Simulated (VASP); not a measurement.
VASP runs on MnAs (NiAs type) share one base input (PBE GGA, plane waves, VASP's PBE PAW potentials (set 64)) and change the settings named in each case.

INCAR:
```
SYSTEM = MnAs
PREC = Accurate
ENCUT = 400
EDIFF = 1E-6
NELM = 100
ALGO = Normal
LREAL = .FALSE.
LASPH = .TRUE.
ISMEAR = 1
SIGMA = 0.1
GGA = PE
LMAXMIX = 4
ISPIN = 2
MAGMOM = 3.6 3.6 0.0 0.0
LORBIT = 10
LWAVE = .FALSE.
LCHARG = .FALSE.
ISIF = 2
```

**KPOINTS**
```
kpoints
0
gamma
  9 9 5
0 0 0
```

### POSCAR
```
MnAs
5.6994760
  0.3176574478  -0.5707929992   0.0000000000
  0.3176574478   0.5707929992   0.0000000000
  0.0000000000   0.0000000000   1.0000000000
Mn As
2 2
Cart
  0.0000000000   0.0000000000   0.5000000000
  0.0000000000   0.0000000000   0.0000000000
  0.3176574478   0.1902647136   0.2500000000
  0.3341216333  -0.1902647136   0.7500000000
```

POTCAR, in this order: Mn_pv As (PBE.64 set). Program: vasp_std.

```
change                                                                              E(σ→0) (eV/atom)  pressure (GPa)  largest force (eV/Å)  moment (μB)  −TS (eV)
----------------------------------------------------------------------------------  ----------------  --------------  --------------------  -----------  --------
base run                                                                                     -7.0460           -3.41                 0.696         6.11    0.0004
LDAU = .TRUE., LDAUJ = 0 0, LDAUL = 2 -1, LDAUTYPE = 2, LDAUU = 1.0 0                        -6.7004            2.67                 0.758         6.94   -0.0007
LDAU = .TRUE., LDAUJ = 0 0, LDAUL = 2 -1, LDAUTYPE = 2, LDAUU = 2.0 0                        -6.4052            6.20                 0.784         7.27   -0.0001
LDAU = .TRUE., LDAUJ = 0 0, LDAUL = 2 -1, LDAUTYPE = 2, LDAUU = 3.0 0                        -6.1487           11.13                 0.814         7.75    0.0006
LDAU = .TRUE., LDAUJ = 0 0, LDAUL = 2 -1, LDAUTYPE = 2, LDAUU = 4.0 0                        -5.9255           14.03                 0.842         7.90    0.0004
LDAU = .TRUE., LDAUJ = 0 0, LDAUL = 2 -1, LDAUTYPE = 2, LDAUU = 5.0 0                        -5.7253           16.54                 0.870         8.02    0.0006
LDAU = .TRUE., LDAUJ = 0 0, LDAUL = 2 -1, LDAUTYPE = 2, LDAUU = 6.0 0                        -5.5430             [?]                   [?]          [?]    0.0002
LDAU = .TRUE., LDAUJ = 0 0, LDAUL = 2 -1, LDAUTYPE = 2, LDAUU = 8.0 0                        -5.2206           21.85                 0.939         8.09    0.0000
LDAU = .TRUE., LDAUJ = 0 0, LDAUL = 2 -1, LDAUTYPE = 2, LDAUU = 5.0 0, LMAXMIX = 2           -5.7253           16.54                 0.870         8.02    0.0006
```

Task: Complete the blanks.

Result: 
- LDAU = .TRUE., LDAUJ = 0 0, LDAUL = 2 -1, LDAUTYPE = 2, LDAUU = 6.0 0, pressure (GPa): 18.50
- LDAU = .TRUE., LDAUJ = 0 0, LDAUL = 2 -1, LDAUTYPE = 2, LDAUU = 6.0 0, largest force (eV/Å): 0.893
- LDAU = .TRUE., LDAUJ = 0 0, LDAUL = 2 -1, LDAUTYPE = 2, LDAUU = 6.0 0, moment (μB): 8.06

Energies of different potentials or functionals have different zeros. The moments were started parallel, and other spin orders were not tried in this run.

Left out are runs that ran out of time, are held back, or changed the cell or the kind of run, fixed moments of cells without a moment, rows past the twelfth, gaps on odd meshes, pressures of charged cells and columns that move by less than the noise.

The compound is MnAs in the NiAs type structure. The cell was not relaxed at this level, it is distorted from the ideal structure.
